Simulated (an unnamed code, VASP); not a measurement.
**In7As6H28W (InAs wire along [110], 2 atoms a period, H-terminated) in two plane-wave programs**

Aim: how closely do two programs agree when they are given the same cell, functional and k mesh? Of the first pair: The structure shown is the start of the unnamed-code relaxation below; VASP solves that cell, so the two are compared at the walk's first step.

Program: the unnamed code. Level of theory: plane waves, with VASP 6.6.1 beside it; PBE. Results are calculated unless marked as measured.

### Step 1. Starting point

The cell holds 42 atoms: 28 H, 7 In, 6 As and 1 W. Cell: a = 10.270 Å, b = 9.707 Å, c = 31.715 Å, α = 90.0°, β = 90.0°, γ = 90.0°. Vacuum lies along a and b. The structure's axis is c.

### Step 2. The unnamed code: relaxation, PBE

The unnamed code runs on its default PAW (the set named soft_2) files.

The two programs are compared at the cell with which this relaxation starts, whose forces are those of its first step.

input.yaml reads:

```yaml
crystal:
  lattice:
    - [10.27, 0.0, 0.0]
    - [0.0, 9.707, 0.0]
    - [0.0, 0.0, 31.7150433963]
  atoms:
    - { symbol: H, position: [0.347768556, 0.660772766, 0.0] }
    - { symbol: In, position: [0.420752093, 0.499985981, 0.0] }
    - { symbol: As, position: [0.566915626, 0.499985981, 0.071428571] }
    - { symbol: H, position: [0.664873717, 0.382970602, 0.071428571] }
    - { symbol: H, position: [0.664873717, 0.617001359, 0.071428571] }
    - { symbol: H, position: [0.347768556, 0.339199195, 0.0] }
    - { symbol: H, position: [0.347768556, 0.660772766, 0.142857143] }
    - { symbol: In, position: [0.420752093, 0.499985981, 0.142857143] }
    - { symbol: As, position: [0.566915626, 0.499985981, 0.214285714] }
    - { symbol: H, position: [0.664873717, 0.382970602, 0.214285714] }
    - { symbol: H, position: [0.664873717, 0.617001359, 0.214285714] }
    - { symbol: H, position: [0.347768556, 0.339199195, 0.142857143] }
    - { symbol: H, position: [0.347768556, 0.660772766, 0.285714286] }
    - { symbol: In, position: [0.420752093, 0.499985981, 0.285714286] }
    - { symbol: As, position: [0.566915626, 0.499985981, 0.357142857] }
    - { symbol: H, position: [0.664873717, 0.382970602, 0.357142857] }
    - { symbol: H, position: [0.664873717, 0.617001359, 0.357142857] }
    - { symbol: H, position: [0.347768556, 0.339199195, 0.285714286] }
    - { symbol: H, position: [0.347768556, 0.660772766, 0.428571429] }
    - { symbol: In, position: [0.420752093, 0.499985981, 0.428571429] }
    - { symbol: W, position: [0.566915626, 0.551495201, 0.5], spin: 2.0 }
    - { symbol: H, position: [0.664873717, 0.382970602, 0.5] }
    - { symbol: H, position: [0.664873717, 0.617001359, 0.5] }
    - { symbol: H, position: [0.347768556, 0.339199195, 0.428571429] }
    - { symbol: H, position: [0.347768556, 0.660772766, 0.571428571] }
    - { symbol: In, position: [0.420752093, 0.499985981, 0.571428571] }
    - { symbol: As, position: [0.566915626, 0.499985981, 0.642857143] }
    - { symbol: H, position: [0.664873717, 0.382970602, 0.642857143] }
    - { symbol: H, position: [0.664873717, 0.617001359, 0.642857143] }
    - { symbol: H, position: [0.347768556, 0.339199195, 0.571428571] }
    - { symbol: H, position: [0.347768556, 0.660772766, 0.714285714] }
    - { symbol: In, position: [0.420752093, 0.499985981, 0.714285714] }
    - { symbol: As, position: [0.566915626, 0.499985981, 0.785714286] }
    - { symbol: H, position: [0.664873717, 0.382970602, 0.785714286] }
    - { symbol: H, position: [0.664873717, 0.617001359, 0.785714286] }
    - { symbol: H, position: [0.347768556, 0.339199195, 0.714285714] }
    - { symbol: H, position: [0.347768556, 0.660772766, 0.857142857] }
    - { symbol: In, position: [0.420752093, 0.499985981, 0.857142857] }
    - { symbol: As, position: [0.566915626, 0.499985981, 0.928571429] }
    - { symbol: H, position: [0.664873717, 0.382970602, 0.928571429] }
    - { symbol: H, position: [0.664873717, 0.617001359, 0.928571429] }
    - { symbol: H, position: [0.347768556, 0.339199195, 0.857142857] }
magnetization:
  spin_polarized: true
kpoints:
  mp_grid: { grid: [1, 1, 1] }
scf:
  occupations: { method: fermi_dirac, width: 0.1 }
hamiltonian:
  xc: pbe
relax:
  constraints:
    - { sites: [0, 1, 2, 3, 4, 5, 6, 7, 8, 9, 10, 11, 30, 31, 32, 33, 34, 35, 36, 37, 38, 39, 40, 41] }
  f_tol: 0.06
  max_steps: 35
basis:
  ecutwfc: "350 eV"
```

On the command line:

```sh
> dft run input.yaml --threads 4 --pin off --max-ram 16384MiB --backend cpu --events-out ev --progress --plain --runs-dir out
```

Numbers of over 12 decimals in the logs are rounded to 6 here.

What it wrote:

```text
Warning: basis.ecutwfc = 350 eV is below the records' recommended 420 eV, and the density's cutoff is lower with it unless basis.ecutrho_ratio is high enough to keep the records' density cutoff: compare with a run at a higher cutoff
Warning: crystal.symmetry: narrowed to the stabiliser of the relax constraints — unitary ops 2 → 1; lowered at sites 12, 13, 17, 30, 31, 35 (the operations that carried what is held of a site onto what its image site leaves free; the constrained walk keeps no symmetry that its constraints do not admit)
Engine: dft, aarch64-unknown-linux-gnu
Pseudopotentials: kind: paw
Pseudopotential: H, paw, valence charge 1, recommended cutoff 420 eV (normal), H.paw
Pseudopotential: In, paw, valence charge 13, recommended cutoff 420 eV (normal), In.paw
Pseudopotential: As, paw, valence charge 15, recommended cutoff 420 eV (normal), As.paw
Pseudopotential: W, paw, valence charge 14, recommended cutoff 420 eV (normal), W.paw
Functional definition: PBE
  parameter kappa = 0.804
  parameter beta = 0.066725
  exchange = pbe_x(kappa = kappa, mu = beta*pi^2/3)
  correlation = pbe_c(beta = beta)
Crystal: 42 atoms, lattice volume = 3161.701 Å³
Basis set: ecut = 350 eV, 47059 PW (Γ), exchange–correlation on 128×120×400 points (8 copies of the dense FFT grid, shifted against one another)
Bands: 155, of which v1, the nominal top of the filled ones, is band 112 counted from 1 (111 counted from 0)
Symmetry: 1 space group operations
k-points: 1
Non-local potential: H, projectors of the file, l = 0: 2, l = 1: 1
Non-local potential: In, projectors of the file, l = 0: 2, l = 1: 2, l = 2: 2, l = 3: 2
Non-local potential: As, projectors of the file, l = 0: 2, l = 1: 2, l = 2: 3, l = 3: 1
Non-local potential: W, projectors of the file, l = 0: 3, l = 1: 2, l = 2: 2, l = 3: 1
PAW form: soft (Blöchl's): semilocal exchange-correlation on the pseudo side does not see the compensation charge
PAW one-centre angular grid: H, 110 points (default); XC on 64 Gauss nodes
PAW one-centre angular grid: In, 590 points (default); XC on 64 Gauss nodes
PAW one-centre angular grid: As, 590 points (default); XC on 64 Gauss nodes
PAW one-centre angular grid: W, 590 points (default); XC on 64 Gauss nodes
Initial density: superposition of atomic densities (neutral atoms: chi_scale 0, normalization atom)
Starting moments: Σ|m| = 2 μB on 1 of 42 sites
Initial wavefunctions: pseudopotential atomic-orbital guess
Functional: x = pbe(κ = 0.804, μ = 0.219515), c = pbe(β = 0.066725)
SCF iter   1: F=—  HF=-79140.107603 eV  |F-HF|=—  |Δ(HF+E_count)|=         —  Δρ=1.49e-2 (↑1.46e-2 ↓1.49e-2)  dr2=2.68e1  dr2_m=1.26e-1  M=1.744 μB ∫|m|=1.915 μB  β_m=0.30  ethr=3.10e-3  ⟨swp⟩=7.0  Hψ=1369  notcnv=0  defer=17
Mixer restart at iter 1: flushing history
preconditioner: auto → LDOS  [metal: Δε(μ)=0.098 eV  Ē_g=12.980 eV  σ=0.100 eV  W_gap=0.24  n_scr=280 (ndim 8)  ℏωp=8.2 eV  f_vac=0.663  D(μ)=4.92/eV (n_scr^D=4)]
spin=Collinear: LDOS preconditioning applied to the charge; magnetization (m = ρ↑ − ρ↓) channel mixes plain (no charge-response kernel on spin).
SCF iter   2: F=—  HF=-79134.697078 eV  |F-HF|=—  |Δ(HF+E_count)|=    5.41e0  Δρ=9.26e-3 (↑8.97e-3 ↓9.26e-3)  dr2=9.72e0  dr2_m=6.33e-2  M=1.715 μB ∫|m|=1.912 μB  β_m=0.51  ethr=3.10e-3  ⟨swp⟩=3.0  Hψ=454  notcnv=0  defer=66
SCF iter   3: F=—  HF=-79132.073928 eV  |F-HF|=—  |Δ(HF+E_count)|=    2.62e0  Δρ=1.70e-3 (↑1.70e-3 ↓1.67e-3)  dr2=4.07e-1  dr2_m=6.25e-3  M=1.724 μB ∫|m|=1.962 μB  β_m=0.55  ethr=3.10e-3  ⟨swp⟩=3.0  Hψ=521  notcnv=0  defer=66
SCF iter   4: F=—  HF=-79132.091341 eV  |F-HF|=—  |Δ(HF+E_count)|=   1.74e-2  Δρ=8.00e-4 (↑7.85e-4 ↓8.00e-4)  dr2=1.06e-1  dr2_m=1.31e-3  M=1.748 μB ∫|m|=1.971 μB  β_m=0.60  ethr=1.82e-4  ⟨swp⟩=2.0  Hψ=512  notcnv=0  defer=66
SCF iter   5: F=—  HF=-79132.109988 eV  |F-HF|=—  |Δ(HF+E_count)|=         —  Δρ=3.90e-4 (↑2.78e-4 ↓3.90e-4)  dr2=1.46e-2  dr2_m=1.19e-3  M=1.820 μB ∫|m|=2.040 μB  β_m=0.60  ethr=4.76e-5  ⟨swp⟩=2.0  Hψ=392  notcnv=0  defer=66
SCF iter   6: F=—  HF=-79132.114302 eV  |F-HF|=—  |Δ(HF+E_count)|=   4.31e-3  Δρ=2.42e-4 (↑2.21e-4 ↓2.42e-4)  dr2=1.76e-3  dr2_m=1.14e-3  M=1.865 μB ∫|m|=2.087 μB  β_m=0.80  ethr=6.56e-6  ⟨swp⟩=2.0  Hψ=408  notcnv=0  defer=66
SCF iter   7: F=—  HF=-79132.116560 eV  |F-HF|=—  |Δ(HF+E_count)|=   2.26e-3  Δρ=1.84e-4 (↑1.84e-4 ↓1.49e-4)  dr2=1.22e-3  dr2_m=5.86e-4  M=1.918 μB ∫|m|=2.143 μB  β_m=0.90  ethr=7.88e-7  ⟨swp⟩=2.5  Hψ=535  notcnv=0  defer=66
SCF iter   8: F=—  HF=-79132.117038 eV  |F-HF|=—  |Δ(HF+E_count)|=   4.78e-4  Δρ=1.58e-4 (↑1.58e-4 ↓1.08e-4)  dr2=1.06e-3  dr2_m=3.40e-4  M=1.967 μB ∫|m|=2.195 μB  β_m=0.95  ethr=5.49e-7  ⟨swp⟩=2.0  Hψ=534  notcnv=0  defer=66
[...]
SCF iter   4: F=-79136.799011 eV  HF=-79136.799011 eV  |F-HF|=2.40e-8  |Δ(HF+E_count)|=   4.16e-8  Δρ=3.03e-7 (↑3.03e-7 ↓2.85e-7)  dr2=2.95e-8  dr2_m=1.11e-9  M=2.947 μB ∫|m|=3.200 μB  ethr=2.17e-11  ⟨swp⟩=2.0  Hψ=983  notcnv=0
SCF 12 converged in 4 iterations: F = -79136.799011 eV  dr2 = 2.95e-8
relax step  12: F+E_penalty+E_count = -79136.79901055 eV  Δ(F+E_penalty+E_count) = -2.994e-7 eV  max|allowed force component| = 2.988e-2 eV/Å  Δτ_max = 0.0000 Å  (4 SCF iters, accepted)
SCF converged after 4 iterations
Magnetization: 2.9472 μB (112.9736 up, 110.0264 down)
Absolute magnetization: 3.2016 μB (∫|ρ↑−ρ↓|, with the PAW one-centre terms)
Spin contamination: 0.0565 ħ² per cell (⟨S²⟩ above its minimum at these occupations)
Per-site moments (μB) at R_I (Å): [(7.193708132548602e-6, 0.714206), (1.7147609297160343e-5, 0.714206), (4.01443090354343e-5, 0.625899), (-5.401746264310306e-6, 0.625899), (-5.432763723935078e-6, 0.625899), (7.169489751246919e-6, 0.714206), (3.496039745749609e-5, 0.714206), (5.969685287184044e-5, 0.714206), (0.000172216, 0.625899), (-1.940320387330957e-5, 0.625899), (-1.814737494280908e-5, 0.625899), (3.5076930317083 [...]
Free energy (F): -79136.799011 eV
Harris-Foulkes:  -79136.799011 eV  (|F-HF|=2.40e-8)
Internal energy: -79136.767632 eV  (E = F + TS)
E sigma→0 (E₀):  -79136.783321 eV
Entropy (-TS):   -0.031379 eV (-0.747 meV/atom)
Fermi energy:    -3.186813 eV
--- Per-component energies (eV) ---
  E_band       = -4531.501758
  E_kinetic    = 3118.487306
  E_local      = -55446.089652  (includes V_loc(G=0)·N_el)
  E_nonlocal   = -1405.765164
  E_hartree    = 25894.898370
  E_xc         = -2477.586703
  E_vxc        = -1702.330944  (∫ρ·V_xc dr)
  E_paw        = -48679.158314  (= ΣΔE_a)
  E_vpaw       = -885.550969  (= ΣTr[D̂ρ^β])
  E_aug_tail   = -0.049214  (compensation charges beyond the density's cutoff)
  E_ewald      = -141.504261
  E_smearing   = -0.031379  (= −TS)
  E_closure    = 0.000000  (closes the sum)
  Σ components = -79136.799011   (vs F -79136.799011, Δ=0.00e0)
--- Forces (eV/Å), atoms counted from 1 ---
  atom   1  H     -0.00223301     0.00506365    -0.00210838
  atom   2  In    -0.00396684     0.00000594     0.00901539
  atom   3  As    -0.01007650    -0.00005038     0.00134136
  atom   4  H      0.01002100    -0.01039625    -0.00141873
  atom   5  H      0.01000194     0.01039360    -0.00138163
  atom   6  H     -0.00223424    -0.00506733    -0.00210616
  atom   7  H     -0.00069203     0.00506291    -0.00239990
  atom   8  In    -0.01925549     0.00040015     0.00990899
  atom   9  As    -0.06828059     0.00075278     0.25362866
  atom  10  H      0.02882879    -0.01181966    -0.02604035
  atom  11  H      0.02866312     0.01204695    -0.02719412
  atom  12  H     -0.00076838    -0.00524295    -0.00224650
  atom  13  H      0.00168246    -0.01008453     0.00071412
  atom  14  In     0.00521006     0.00000796     0.00461161
  atom  15  As     0.00424020    -0.00059991    -0.01138104
  atom  16  H      0.00629194    -0.00108904    -0.00377475
  atom  17  H      0.00526152     0.00106756    -0.00273014
  atom  18  H      0.00134693     0.00974706    -0.00019137
  atom  19  H      0.00356825     0.00732187    -0.00823587
  atom  20  In    -0.01994705    -0.00199843     0.02359932
  atom  21  W      0.02429408    -0.00370233     0.00267035
  atom  22  H     -0.00143767     0.00154957     0.00115798
  atom  23  H     -0.00458390    -0.00140052     0.00117182
  atom  24  H      0.00514116    -0.00422961    -0.00957563
[...]
atom  35  H      0.01230656     0.01069449     0.00652076
  atom  36  H      0.00535704    -0.02289449     0.01388625
  atom  37  H      0.00039661     0.00411168    -0.00237133
  atom  38  In    -0.02076039     0.00003565     0.01701181
  atom  39  As    -0.01046022    -0.00001044    -0.00686304
  atom  40  H      0.01007151    -0.01042151    -0.00096187
  atom  41  H      0.01006870     0.01042170    -0.00096679
  atom  42  H      0.00037683    -0.00413980    -0.00238081
  max |Σ_I F_I| component: 4.72e-5 eV/Å
--- Relaxed structure (12 steps of the walk, 12 accepted, 0 SCFs on fresh bases) ---
  F+E_penalty+E_count = -79136.79901055 eV   max|allowed force component| = 2.988e-2 eV/Å
  atoms:
    - { symbol: H, position: [0.347768556, 0.660772766, 0.0] }
    - { symbol: In, position: [0.420752093, 0.499986, 0.0] }
    - { symbol: As, position: [0.566915626, 0.499986, 0.071428571] }
    - { symbol: H, position: [0.664873717, 0.382971, 0.071428571] }
    - { symbol: H, position: [0.664873717, 0.617001, 0.071428571] }
    - { symbol: H, position: [0.347768556, 0.339199195, 0.0] }
    - { symbol: H, position: [0.347768556, 0.660772766, 0.142857143] }
    - { symbol: In, position: [0.420752093, 0.499986, 0.142857143] }
    - { symbol: As, position: [0.566915626, 0.499986, 0.214285714] }
    - { symbol: H, position: [0.664873717, 0.382971, 0.214285714] }
    - { symbol: H, position: [0.664873717, 0.617001, 0.214285714] }
    - { symbol: H, position: [0.347768556, 0.339199195, 0.142857143] }
    - { symbol: H, position: [0.352003, 0.661629, 0.287273] }
    - { symbol: In, position: [0.423845, 0.500088, 0.288149] }
    - { symbol: As, position: [0.554998, 0.502021, 0.364500] }
    - { symbol: H, position: [0.654781, 0.386218, 0.364405] }
    - { symbol: H, position: [0.653954, 0.618613, 0.364062] }
    - { symbol: H, position: [0.353758, 0.337672, 0.287776] }
    - { symbol: H, position: [0.354558, 0.663578, 0.443072] }
    - { symbol: In, position: [0.427903, 0.502272, 0.441884] }
    - { symbol: W, position: [0.645818, 0.504579, 0.500887] }
    - { symbol: H, position: [0.732506, 0.354983, 0.500569] }
    - { symbol: H, position: [0.729681, 0.655990, 0.500761] }
    - { symbol: H, position: [0.356204, 0.340148, 0.443386] }
    - { symbol: H, position: [0.354424, 0.663012, 0.558398] }
    - { symbol: In, position: [0.427487, 0.501589, 0.560025] }
    - { symbol: As, position: [0.551892, 0.500852, 0.637746] }
    - { symbol: H, position: [0.651536, 0.384940, 0.637930] }
    - { symbol: H, position: [0.651153, 0.617133, 0.638228] }
    - { symbol: H, position: [0.356028, 0.339435, 0.557866] }
    - { symbol: H, position: [0.347768556, 0.660772766, 0.714286] }
    - { symbol: In, position: [0.420752093, 0.499986, 0.714286] }
    - { symbol: As, position: [0.566915626, 0.499986, 0.785714] }
    - { symbol: H, position: [0.664873717, 0.382971, 0.785714] }
    - { symbol: H, position: [0.664873717, 0.617001, 0.785714] }
    - { symbol: H, position: [0.347768556, 0.339199195, 0.714286] }
    - { symbol: H, position: [0.347768556, 0.660772766, 0.857143] }
    - { symbol: In, position: [0.420752093, 0.499986, 0.857143] }
    - { symbol: As, position: [0.566915626, 0.499986, 0.928571] }
    - { symbol: H, position: [0.664873717, 0.382971, 0.928571] }
    - { symbol: H, position: [0.664873717, 0.617001, 0.928571] }
    - { symbol: H, position: [0.347768556, 0.339199195, 0.857143] }
```

Elapsed: 3.4 min, on 4 threads of Arm Neoverse V1, shared host; peak memory 2.7 GiB.

Reading the cycles: dr2 is the Hartree energy of the density residual (eV), the measure of convergence; HF is the Harris–Foulkes estimate of the energy, which meets the free energy F at convergence.

[end of part 1 of 2]

[Lines on the potential files, build, host, timing and source positions are cut from VASP's logs without a mark.]

[Logs are printed without paths, hosts, clocks, repeated set-up lines and the standing remarks that a program may print on its own settings, such as how far it seeks lower states.]

[Hosts, paths, dates, database ids (printed as entryN), source tags and the programs' standing remarks are cut or masked in the printed files.]

[VASP runs that did not converge can be left out without a line of their own.]
